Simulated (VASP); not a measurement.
Level of theory: PBE GGA, VASP's PBE PAW potentials (set 64) (plane waves; VASP).

The input files of a VASP run:

INCAR:
```
ALGO=Fast
EDIFF=1E-5
EDIFFG=-0.03
ENCUT=400
GGA=PE
IBRION=2
ISIF=2
ISMEAR=1
LASPH=.TRUE.
LCHARG=.FALSE.
LMAXMIX=6
LREAL=.FALSE.
LWAVE=.FALSE.
NELM=100
NELMIN=4
NSW=20
PREC=Normal
SIGMA=0.1
SYSTEM=Cu3Au
```

### KPOINTS
```
Automatic
0
G
  11 11 11
0 0 0
```

**POSCAR**
```
Cu3Au
1
    3.7801503312     0.0000000000     0.0000000000
    0.0000000000     3.7801503312     0.0000000000
    0.0000000000     0.0000000000     3.7801503312
Cu Au
3 1
Direct
  0.0000000000   0.5000000000   0.5000000000
  0.5000000000   0.0000000000   0.5000000000
  0.5000000000   0.5000000000   0.0000000000
  0.0000000000   0.0000000000   0.0000000000
```

POTCAR, in this order: Cu Au (PBE.64 set). Program: vasp_std.

Output of the run:

OSZICAR:
```
       N       E                     dE             d eps       ncg     rms          rms(c)
DAV:   1     0.328365283393E+03    0.32837E+03   -0.17436E+04  3016   0.223E+03
DAV:   2     0.134825435157E+02   -0.31488E+03   -0.30632E+03  2934   0.408E+02
DAV:   3    -0.162599464201E+02   -0.29742E+02   -0.28489E+02  3820   0.163E+02
DAV:   4    -0.172004490116E+02   -0.94050E+00   -0.93474E+00  4028   0.312E+01
DAV:   5    -0.172103973412E+02   -0.99483E-02   -0.99399E-02  4164   0.282E+00    0.152E+01
RMM:   6    -0.155535469977E+02    0.16569E+01   -0.24670E+01  2925   0.805E+01    0.774E+00
RMM:   7    -0.146300042881E+02    0.92354E+00   -0.75816E+00  3065   0.429E+01    0.424E+00
RMM:   8    -0.146044612194E+02    0.25543E-01   -0.50617E-01  3114   0.558E+00    0.270E+00
RMM:   9    -0.146290637567E+02   -0.24603E-01   -0.32857E-01  3113   0.819E+00    0.140E+00
RMM:  10    -0.145892393929E+02    0.39824E-01   -0.17039E-01  3000   0.562E+00    0.320E-01
RMM:  11    -0.145946878922E+02   -0.54485E-02   -0.50188E-02  3146   0.153E+00    0.505E-01
RMM:  12    -0.145945155102E+02    0.17238E-03   -0.46849E-03  3092   0.737E-01    0.378E-01
RMM:  13    -0.145933831441E+02    0.11324E-02   -0.26392E-03  3032   0.686E-01    0.174E-01
RMM:  14    -0.145932208256E+02    0.16232E-03   -0.22166E-03  3193   0.426E-01    0.199E-02
RMM:  15    -0.145932563104E+02   -0.35485E-04   -0.35921E-04  3281   0.168E-01    0.268E-02
RMM:  16    -0.145932535278E+02    0.27826E-05   -0.70232E-05  2405   0.986E-02
   1 F= -.14593254E+02 E0= -.14592889E+02  d E =-.145933E+02
```

File OUTCAR:
```
------------------------ aborting loop because EDIFF is reached ----------------------------------------
  FORCE on cell =-STRESS in cart. coord.  units (eV):
  Direction    XX          YY          ZZ          XY          YZ          ZX
  --------------------------------------------------------------------------------------
  Total       -0.1192486     -0.1192486     -0.1192486      0.0000000      0.0000000      0.0000000
  in kB       -3.5370143     -3.5370143     -3.5370143      0.0000000      0.0000000      0.0000000
  external PRESSURE =      -3.5370143 kB  Pullay stress =       0.0000000 kB
  volume of cell :       54.02
      direct lattice vectors                 reciprocal lattice vectors
     3.780150331  0.000000000  0.000000000     0.264539744  0.000000000  0.000000000
     0.000000000  3.780150331  0.000000000     0.000000000  0.264539744  0.000000000
     0.000000000  0.000000000  3.780150331     0.000000000  0.000000000  0.264539744
  FREE ENERGIE OF THE ION-ELECTRON SYSTEM (eV)
  ---------------------------------------------------
  free  energy   TOTEN  =       -14.5932535278 eV

  energy  without entropy=      -14.5921611925  energy(sigma->0) =      -14.59288942

 reached required accuracy - stopping structural energy minimisation
```
(Selected blocks of OUTCAR.)

The compound is Cu3Au in the L1_2 structure. It was relaxed first.
